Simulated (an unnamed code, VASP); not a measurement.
# ZrB2 (ZrB2 strained to the junction's net) in two plane-wave programs

Aim: how closely do two programs agree when they are given the same cell, functional and k mesh? The structure shown is the end of the unnamed-code relaxation below.

Calculated with the unnamed code; plane waves, with VASP 6.6.1 beside it; PBE.

## Step 1: Set-up

The structure is hexagonal, space group P6/mmm (No. 191). The conventional cell has a = 3.097 Å, b = 3.097 Å, c = 3.589 Å, α = 90.00°, β = 90.00°, γ = 120.00°. Nearest to Zr lie 12 B at 2.53 Å. Nearest to B lie 3 B at 1.79 Å and 6 Zr at 2.53 Å. Farther neighbours are not listed.

## Step 2: unnamed code: relaxation, PBE

The unnamed code runs on its default PAW (the set named soft_2) files.

This run makes the geometry at which the two programs are then compared.

Input file input.yaml:

```yaml
crystal:
  lattice:
    - [3.097, 0.0, 0.0]
    - [-1.5485, 2.6820806755, 0.0]
    - [0.0, 0.0, 3.6148600629]
  atoms:
    - { symbol: Zr, position: [0.0, 0.0, 0.0] }
    - { symbol: B, position: [0.3333333333, 0.6666666667, 0.5] }
    - { symbol: B, position: [0.6666666667, 0.3333333333, 0.5] }
kpoints:
  mp_grid: { grid: [12, 12, 9] }
scf:
  occupations: { method: fermi_dirac, width: 0.1 }
  max_iter: 150
hamiltonian:
  xc: pbe
relax:
  f_tol: 0.01
  max_steps: 40
  cell: { fix: [a, b, angles] }
```

The run is started by

```sh
dft run input.yaml --threads 4 --pin off --max-ram 10240MiB --backend cpu --events-out ev --progress --plain --runs-dir out
```

Numbers of over 12 decimals in the logs are rounded to 6 here.

The program printed:

```text
Engine: dft, aarch64-unknown-linux-gnu
Pseudopotentials: kind: paw
Pseudopotential: Zr, paw, valence charge 12, recommended cutoff 420 eV (normal), Zr.paw
Pseudopotential: B, paw, valence charge 3, recommended cutoff 420 eV (normal), B.paw
Functional definition: PBE
  parameter kappa = 0.804
  parameter beta = 0.066725
  exchange = pbe_x(kappa = kappa, mu = beta*pi^2/3)
  correlation = pbe_c(beta = beta)
Crystal: 3 atoms, lattice volume = 30.026 Å³
Basis set: ecut = 420 eV, 565 PW (Γ), exchange–correlation on 48×48×50 points (8 copies of the dense FFT grid, shifted against one another)
Bands: 13, of which v1, the nominal top of the filled ones, is band 9 counted from 1 (8 counted from 0)
Symmetry: 24 space group operations
Space group: P6/mmm (ITA 191), of the structure as read, at distance tolerance 3.1e-5 Å
k-points: 95 of 1296
Non-local potential: Zr, projectors of the file, l = 0: 3, l = 1: 2, l = 2: 2, l = 3: 2
Non-local potential: B, projectors of the file, l = 0: 2, l = 1: 2, l = 2: 1
PAW form: soft (Blöchl's): semilocal exchange-correlation on the pseudo side does not see the compensation charge
PAW one-centre angular grid: Zr, 590 points (default); XC on 64 Gauss nodes
PAW one-centre angular grid: B, 110 points (default); XC on 64 Gauss nodes
Initial density: superposition of atomic densities (neutral atoms: chi_scale 0, normalization atom), corrected by the library's trained network
Initial wavefunctions: pseudopotential atomic-orbital guess
Functional: x = pbe(κ = 0.804, μ = 0.219515), c = pbe(β = 0.066725)
SCF iter   1: F=—  HF=-4498.665195 eV  |F-HF|=—  |Δ(HF+E_count)|=         —  Δρ=1.19e-3  dr2=1.95e-4  ethr=1.77e-3  ⟨swp⟩=4.8  Hψ=6043  notcnv=0
preconditioner: auto → none  [metal: Δε(μ)=0.372 eV  Ē_g=17.006 eV  σ=0.100 eV  W_gap=0.49  n_scr=8 (ndim 8)  ℏωp=27.1 eV  f_vac=0.000  D(μ)=0.24/eV (n_scr^D=0)  sad-step TF]
SCF iter   2: F=—  HF=-4498.665183 eV  |F-HF|=—  |Δ(HF+E_count)|=   1.20e-5  Δρ=6.74e-4  dr2=8.50e-5  ethr=1.08e-6  ⟨swp⟩=2.1  Hψ=2789  notcnv=0
SCF iter   3: F=—  HF=-4498.665207 eV  |F-HF|=—  |Δ(HF+E_count)|=   2.43e-5  Δρ=2.50e-4  dr2=1.48e-5  ethr=4.72e-7  ⟨swp⟩=2.0  Hψ=2019  notcnv=0
SCF iter   4: F=—  HF=-4498.665202 eV  |F-HF|=—  |Δ(HF+E_count)|=   5.43e-6  Δρ=8.49e-5  dr2=1.38e-6  ethr=8.23e-8  ⟨swp⟩=2.2  Hψ=1965  notcnv=0
iter 5 did not close the SCF: its close was put off for the readings that it lacked (scf_convergence_deferred on its scf_iter line)
SCF iter   5: F=-4498.665201 eV  HF=-4498.665201 eV  |F-HF|=2.64e-8  |Δ(HF+E_count)|=   4.86e-7  Δρ=1.12e-5  dr2=3.45e-8  ethr=7.66e-9  ⟨swp⟩=2.0  Hψ=2084  notcnv=0
SCF iter   6: F=-4498.665201 eV  HF=-4498.665201 eV  |F-HF|=3.34e-9  |Δ(HF+E_count)|=   8.29e-9  Δρ=4.64e-6  dr2=4.42e-9  ethr=1.91e-10  ⟨swp⟩=1.5  Hψ=3843  notcnv=0
SCF 1 converged in 6 iterations: F = -4498.665201 eV  dr2 = 4.42e-9
  greatest PAW one-centre occupation: 0.996 electrons in one spin orbital (limit 2), on the Zr atom at site 0 (counted from 0), in its partial waves of l = 0
relax step   1: F+E_penalty+E_count = -4498.66520131 eV  Δ(F+E_penalty+E_count) = +0.000e0 eV  max|allowed force component| = 8.635e-17 eV/Å  Δτ_max = 0.0000 Å  P = +7.610 GPa  Ω = 30.026 Å³  fix = [a, b, alpha, beta, gamma]  reactions: a +13.022, b +13.022 GPa  (6 SCF iters, dr2 threshold 1.00e-7 eV, accepted)
[...]
relax step   3: F+E_penalty+E_count = -4498.66761437 eV  Δ(F+E_penalty+E_count) = -1.167e-3 eV  max|allowed force component| = 6.723e-16 eV/Å  Δτ_max = 0.0000 Å  P = +9.321 GPa  Ω = 29.819 Å³  energy of the carried Pulay correction = +2.780e-4 eV  fix = [a, b, alpha, beta, gamma]  reactions: a +14.010, b +14.010 GPa  (6 SCF iters, dr2 threshold 3.00e-7 eV, accepted)
[...]
relax step   4: F+E_penalty+E_count = -4498.66762000 eV  Δ(F+E_penalty+E_count) = -5.626e-6 eV  max|allowed force component| = 2.837e-16 eV/Å  Δτ_max = 0.0000 Å  P = +9.352 GPa  Ω = 29.815 Å³  energy of the carried Pulay correction = +2.829e-4 eV  fix = [a, b, alpha, beta, gamma]  reactions: a +14.028, b +14.028 GPa  (6 SCF iters, dr2 threshold 8.47e-9 eV, accepted)
[...]
relax step   5: F+E_penalty+E_count = -4498.66736117 eV  Δ(F+E_penalty+E_count) = +2.588e-4 eV  max|allowed force component| = 2.529e-16 eV/Å  Δτ_max = 0.0000 Å  P = +9.341 GPa  Ω = 29.815 Å³  fix = [a, b, alpha, beta, gamma]  reactions: a +14.022, b +14.022 GPa  stress off target by 2.06e-2 GPa on what of the cell is left free  SCF on the basis re-selected at this cell (its energy is not comparable with the rows above)  (8 SCF iters)
basis re-selected at this cell: Δ(F+E_penalty+E_count) = +2.588e-4 eV, ΔP = -0.010 GPa vs the last step (what re-selecting the basis moved, of the pressure what is left beyond the Pulay correction that the steps carried, after the strain that the cell walked since its last selection, with what the two solves' SCF thresholds leave and, on support functions, any second-order correction that the steps lacked; it is no measure of the basis error at this ecutwfc). The dense FFT grid was sized anew with the basis: this SCF ran on 24×24×24 points, the steps before it on 24×24×25, so part of this shift can come from that change (see relax.cell in the input reference). [rest of the remark cut]
SCF converged after 8 iterations
Free energy (F): -4498.667361 eV
Harris-Foulkes:  -4498.667361 eV  (|F-HF|=2.73e-12)
Internal energy: -4498.659411 eV  (E = F + TS)
E sigma→0 (E₀):  -4498.663386 eV
Entropy (-TS):   -0.007950 eV (-2.650 meV/atom)
Fermi energy:    16.317348 eV
--- Per-component energies (eV) ---
  E_band       = -16.308079
  E_kinetic    = 438.420604
  E_local      = -542.084084  (includes V_loc(G=0)·N_el)
  E_nonlocal   = 100.960882
  E_hartree    = 172.277288
  E_xc         = -229.964559
  E_vxc        = -272.674393  (∫ρ·V_xc dr)
  E_paw        = -3111.086664  (= ΣΔE_a)
  E_vpaw       = -85.485681  (= ΣTr[D̂ρ^β])
  E_aug_tail   = 0.000018  (compensation charges beyond the density's cutoff)
  E_ewald      = -1327.182896
  E_smearing   = -0.007950  (= −TS)
  E_closure    = 0.000000  (closes the sum)
  Σ components = -4498.667361   (vs F -4498.667361, Δ=0.00e0)
--- Forces (eV/Å), atoms counted from 1 ---
  atom   1  Zr     0.00000000     0.00000000     0.00000000
  atom   2  B     -0.00000000    -0.00000000    -0.00000000
  atom   3  B     -0.00000000     0.00000000     0.00000000
  max |Σ_I F_I| component: 7.40e-17 eV/Å
--- Stress (GPa, compression-positive) ---
       14.022337       0.000000      -0.000000
        0.000000      14.022337       0.000000
       -0.000000       0.000000      -0.020563
  P = ⅓ Tr σ = 9.3414 GPa (93.414 kbar)
--- Relaxed structure (4 steps of the walk, 4 accepted, 1 SCFs on fresh bases) ---
  F+E_penalty+E_count = -4498.66736117 eV   max|allowed force component| = 2.529e-16 eV/Å   (the final SCF, on the basis selected at the relaxed cell)
  cell:  # Å, volume = 29.8152 Å³
    - [3.097000, 0, 0]
    - [-1.548500, 2.682081, 0]
    - [0, 0, 3.589417]
  atoms:
    - { symbol: Zr, position: [0, 0, 0.0] }
    - { symbol: B, position: [0.333333, 0.666667, 0.500000] }
    - { symbol: B, position: [0.666667, 0.333333, 0.500000] }
```

Run time: 5 s. Hardware: 4 threads of Arm Neoverse N1, shared host; peak memory 0.35 GiB.

Reading the cycles: dr2 is the Hartree energy of the density residual (eV), the measure of convergence; HF is the Harris–Foulkes estimate of the energy, which meets the free energy F at convergence.

## Step 3: VASP: single point, PBE

The same cell, functional, mesh and smearing now go to VASP, with its own data sets.

Lines of VASP's logs that name or quote its potential files are left out.

Input file INCAR:

```
SYSTEM = ZrB2
PREC = Accurate
ENCUT = 500
EDIFF = 1E-06
NELM = 120
ISMEAR = -1
SIGMA = 0.1
LREAL = .FALSE.
ALGO = Normal
GGA = PE
NBANDS = 15
LASPH = .TRUE.
LORBIT = 11
LWAVE = .FALSE.
LCHARG = .FALSE.
ISIF = 2
GGA_COMPAT = .FALSE.
```

Input file POSCAR:

```
ZrB2
1.0
    3.0970000000      0.0000000000      0.0000000000
   -1.5485000000      2.6820806755      0.0000000000
    0.0000000000      0.0000000000      3.5894173400
Zr B
1 2
Direct
    0.0000000000      0.0000000000      0.0000000000
    0.3333333333      0.6666666667      0.5000000000
    0.6666666667      0.3333333333      0.5000000000
```

Input file KPOINTS:

```
Automatic mesh
0
Gamma
12 12 9
0 0 0
```

The projector-augmented-wave data sets are Zr_sv and B (PBE family, release 64).

The run is started by

```sh
mpirun -np 1 vasp_std
```

The program printed:

```text
[banner, memory and clock lines left out]
running    1 mpi-ranks, on    1 nodes
 distrk:  each k-point on    1 cores,    1 groups
 distr:  one band on    1 cores,    1 groups

 POSCAR found type information on POSCAR ZrB
 POSCAR found :  2 types and       3 ions
 LDA part: xc-table for (Slater+PW92), standard interpolation
 POSCAR, INCAR and KPOINTS ok, starting setup
 FFT: planning ... GRIDC
 FFT: planning ... GRID_SOFT
 FFT: planning ... GRID
 WAVECAR not read
 entering main loop
       N       E                     dE             d eps       ncg     rms          rms(c)
DAV:   1     0.102906388477E+03    0.10291E+03   -0.96305E+03  2858   0.117E+03
DAV:   2    -0.234949839546E+02   -0.12640E+03   -0.12145E+03  3564   0.301E+02
DAV:   3    -0.277508442059E+02   -0.42559E+01   -0.42369E+01  4567   0.479E+01
DAV:   4    -0.278220009852E+02   -0.71157E-01   -0.71150E-01  3247   0.551E+00
DAV:   5    -0.278235052247E+02   -0.15042E-02   -0.15042E-02  4454   0.574E-01    0.224E+01
DAV:   6    -0.249585115842E+02    0.28650E+01   -0.68525E+00  3507   0.180E+01    0.912E+00
DAV:   7    -0.249236628655E+02    0.34849E-01   -0.72232E-01  4096   0.541E+00    0.344E+00
DAV:   8    -0.249272456289E+02   -0.35828E-02   -0.10590E-01  3455   0.276E+00    0.501E-01
DAV:   9    -0.249230664506E+02    0.41792E-02   -0.23190E-02  3649   0.116E+00    0.218E-01
DAV:  10    -0.249226735756E+02    0.39287E-03   -0.18353E-03  3357   0.408E-01    0.378E-02
DAV:  11    -0.249226855745E+02   -0.11999E-04   -0.73163E-05  3826   0.837E-02    0.115E-02
DAV:  12    -0.249226835607E+02    0.20137E-05   -0.29470E-06  3364   0.131E-02    0.536E-03
DAV:  13    -0.249226836782E+02   -0.11745E-06   -0.28310E-07  1698   0.523E-03
   1 F= -.24922684E+02 E0= -.24918710E+02  d E =-.794715E-02
```

From OUTCAR (step 3):

```text
ion  position               nearest neighbor table
   1  0.000  0.000  0.000-   2 2.53   3 2.53   2 2.53   3 2.53   2 2.53   2 2.53   3 2.53   3 2.53
                             3 2.53   3 2.53   2 2.53   2 2.53
   2  0.333  0.667  0.500-   3 1.79   3 1.79   3 1.79   1 2.53   1 2.53   1 2.53   1 2.53   1 2.53
                             1 2.53
   3  0.667  0.333  0.500-   2 1.79   2 1.79   2 1.79   1 2.53   1 2.53   1 2.53   1 2.53   1 2.53
                             1 2.53

  LATTYP: Found a hexagonal cell.
 ALAT       =     3.0970000000
 C/A-ratio  =     1.1589981724

 Subroutine GETGRP returns: Found 24 space group operations
 (whereof 24 operations were pure point group operations)

The static configuration has the point symmetry D_6h.

 Found     95 irreducible k-points:

   k-points           NKPTS =     95   k-points in BZ     NKDIM =     95   number of bands    NBANDS=     15

   dimension x,y,z NGX =    24 NGY =   24 NGZ =   28
   dimension x,y,z NGXF=    48 NGYF=   48 NGZF=   56

   ENCUT  =  500.0 eV  36.75 Ry    6.06 a.u.   5.65  5.65  6.54*2*pi/ulx,y,z

   NELECT =      18.0000    total number of electrons

 k-points in reciprocal lattice and weights: Automatic mesh
   0.00000000  0.00000000  0.00000000       0.001
   0.08333333  0.00000000  0.00000000       0.005
   0.16666667  0.00000000  0.00000000       0.005
   0.25000000  0.00000000  0.00000000       0.005
   0.33333333  0.00000000  0.00000000       0.005
   0.41666667  0.00000000  0.00000000       0.005
   0.50000000  0.00000000  0.00000000       0.002
   0.08333333  0.08333333  0.00000000       0.005
   0.16666667  0.08333333  0.00000000       0.009
[...]
0.33333333  0.25000000  0.44444444       0.019
   0.33333333  0.33333333  0.44444444       0.003

 average (electrostatic) potential at core
       1 -72.4155       2 -21.4984       3 -21.4984

 E-fermi :  10.8822

 k-point     1 :       0.0000    0.0000    0.0000
  band No.  band energies     occupation
    ...
      5      -2.0576      2.00000
      6       8.0942      2.00000
      7       8.2308      2.00000
      8       8.4530      2.00000
      9       8.4530      2.00000
     10      14.4402      0.00000
     11      14.4402      0.00000
     12      14.8777      0.00000
     13      14.8777      0.00000
     14      16.4260      0.00000
    ...

 k-point     2 :       0.0833    0.0000    0.0000
  band No.  band energies     occupation
    ...
      5      -1.9135      2.00000
      6       8.0287      2.00000
      7       8.0779      2.00000
      8       8.2555      2.00000
      9       8.4503      2.00000
     10      14.1851      0.00000
     11      14.3417      0.00000
     12      14.4912      0.00000
     13      14.6454      0.00000
     14      16.8318      0.00000
    ...

 k-point     3 :       0.1667    0.0000    0.0000
  band No.  band energies     occupation
    ...
      5      -1.4987      2.00000
      6       7.0255      2.00000
      7       7.7107      2.00000
      8       8.4033      2.00000
      9       8.6218      2.00000
     10      13.2398      0.00000
     11      14.0883      0.00000
     12      14.2238      0.00000
     13      14.9252      0.00000
     14      17.2138      0.00000
    ...

  Total        2.6406356      2.6406356      0.0400882      0.0000000     -0.0000000     -0.0000000
  in kB      141.8998879    141.8998879      2.1542207      0.0000000     -0.0000000     -0.0000000
  external PRESSURE =      95.3179989 kB  Pullay stress =       0.0000000 kB

  energy-cutoff  :      500.00
  volume of cell :       29.82
      direct lattice vectors                 reciprocal lattice vectors
     3.097000000  0.000000000  0.000000000     0.322893122  0.186422431  0.000000000
    -1.548500000  2.682080675  0.000000000     0.000000000  0.372844862  0.000000000
     0.000000000  0.000000000  3.589417340     0.000000000  0.000000000  0.278596749

 POSITION                                       TOTAL-FORCE (eV/Angst)
 -----------------------------------------------------------------------------------
      0.00000      0.00000      0.00000        -0.000000      0.000000     -0.000000
     -0.00000      1.78805      1.79471        -0.000000      0.000000      0.000000
      1.54850      0.89403      1.79471         0.000000     -0.000000     -0.000000
 -----------------------------------------------------------------------------------
    total drift:                               -0.000000      0.000000      0.000000

  FREE ENERGIE OF THE ION-ELECTRON SYSTEM (eV)
  ---------------------------------------------------
  free  energy   TOTEN  =       -24.9226836782 eV

  energy  without entropy=      -24.9147365328  energy(sigma->0) =      -24.91871011

 total charge
# of ion       s       p       d       tot
------------------------------------------
    1        2.176   6.034   1.804  10.013
    2        0.677   1.285   0.000   1.963
    3        0.677   1.285   0.000   1.963
--------------------------------------------------
tot          3.531   8.605   1.804  13.939

[... 3 further parts left out ...]
```

The run ends at a pressure of 9.53 GPa.

## Step 4: Differences

Known differences besides the potentials themselves: the cutoff is 420 eV in the unnamed code and 500 eV in VASP; the unnamed code's pressure holds a Pulay correction, VASP's none. Total energies have different zeros and are not compared.

The two programs side by side:

```
      quantity  unnamed  VASP  difference
pressure (GPa)    9.34  9.53       -0.19
```

## Step 5: Results

| Quantity | Value |
| --- | --- |
| difference in pressure (single point, PBE) | -0.19 GPa |

In words: The difference in pressure is -0.19 GPa (single point, PBE), within the 1 GPa picked in this series as the mark of a large difference. How closely two codes agree says nothing of how well the functional describes the real material.

[Lines on the potential files, build, host, timing and source positions are cut from VASP's logs without a mark.]

[Logs are printed without paths, hosts, clocks, repeated set-up lines and the standing remarks that a program may print on its own settings, such as how far it seeks lower states.]

[Hosts, paths, dates, database ids (printed as entryN), source tags and the programs' standing remarks are cut or masked in the printed files.]

[VASP runs that did not converge can be left out without a line of their own.]
